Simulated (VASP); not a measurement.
# CuHS: constrained RPA: how the levels kept from screening move one pair's Coulomb integrals

CuHS, molecule in box, 3 atoms in the cell. PBE, constrained RPA for the effective Coulomb interaction; PAW potentials S_GW, Cu_GW, H_GW (PBE set).

Room added around the molecule (Å): 8; Target states: HOMO and LUMO; Empty bands asked for: 261; Cutoff of the response function (eV): 80.

## Input

INCAR.step1:
```
ENCUT = 420 ; PREC = Accurate
ISMEAR = -1 ; SIGMA = 0.02
LASPH = T ; EDIFF = 1E-7
GGA = PE ; ALGO = Normal
NELM = 150 ; LWAVE = T
LCHARG = F
```

INCAR.step2, as INCAR.step1 but for:
```
- NELM = 150
+ NELM = 40
+ NELMIN = 12
+ NBANDS = 270
+ LOPTICS = T
```

INCAR.step3:
```
ENCUT = 420 ; PREC = Accurate
ISMEAR = -1 ; SIGMA = 0.02
LASPH = T ; GGA = PE
ALGO = CRPA ; NBANDS = 272
ENCUTGW = 80 ; PRECFOCK = Fast
LOCALIZED_BASIS = BLOCH ; LWAVE = F
LCHARG = F ; NTARGET_STATES = 9 10
```

INCAR.step4, as INCAR.step3 but for:
```
+ NCRPA_BANDS = 9 10
```

INCAR.step5 to INCAR.step6 change the same tag again: NCRPA_BANDS = 8 9 10 11, 6 7 8 9 10 11 12.

KPOINTS:
```
k-points
0
Gamma
  1 1 1
```

POSCAR:
```
CuHS
1.0
   10.1200000000      0.0000000000      0.0000000000
    0.0000000000      9.2800000000      0.0000000000
    0.0000000000      0.0000000000      9.2400000000
S Cu H
1 1 1
Direct
    0.4246590800      0.5690894400      0.4633333300
    0.6046393300      0.5158566800      0.5672186200
    0.3953606700      0.4309105600      0.4327813800
```

Commands (each step's output is kept before the next begins):
```
cat potpaw_PBE.64/S_GW/POTCAR potpaw_PBE.64/Cu_GW/POTCAR potpaw_PBE.64/H_GW/POTCAR > POTCAR
cp INCAR.step1 INCAR
mpirun -np 4 vasp_std > vasp.out
cp INCAR.step2 INCAR
mpirun -np 4 vasp_std > vasp.out
cp INCAR.step3 INCAR
mpirun -np 4 vasp_std > vasp.out
rm WFULL*.tmp
cp INCAR.step4 INCAR
mpirun -np 4 vasp_std > vasp.out
rm WFULL*.tmp
cp INCAR.step5 INCAR
mpirun -np 4 vasp_std > vasp.out
rm WFULL*.tmp
cp INCAR.step6 INCAR
mpirun -np 4 vasp_std > vasp.out
```

## Result

- Smallest screened Coulomb mean in the table (eV): 6.81
- Largest (eV): 6.99

The same integrals with different levels kept from screening:

| Transitions left out of the screening | Number of target states | Screened Coulomb mean (eV) | Screened exchange between states (eV) | Bare exchange between states (eV) |
|---|---|---|---|---|
| nothing | 2 | 6.81 | 0.14 | 0.23 |
| HOMO and LUMO (bands 9 to 10) | 2 | 6.82 | 0.18 | 0.23 |
| HOMO-1 to LUMO+1 (bands 8 to 11) | 2 | 6.94 | 0.18 | 0.23 |
| HOMO-3 to LUMO+2 (bands 6 to 12) | 2 | 6.99 | 0.18 | 0.23 |

Target levels:

| Band | Energy (eV) | Occupation |
|---|---|---|
| 9 | -4.88 | 1.00 |
| 10 | -3.19 | 0.00 |

VASP 6.6.1 took 106 s on 4 cores (AMD EPYC 7R13 (Zen 3)), a shared host.
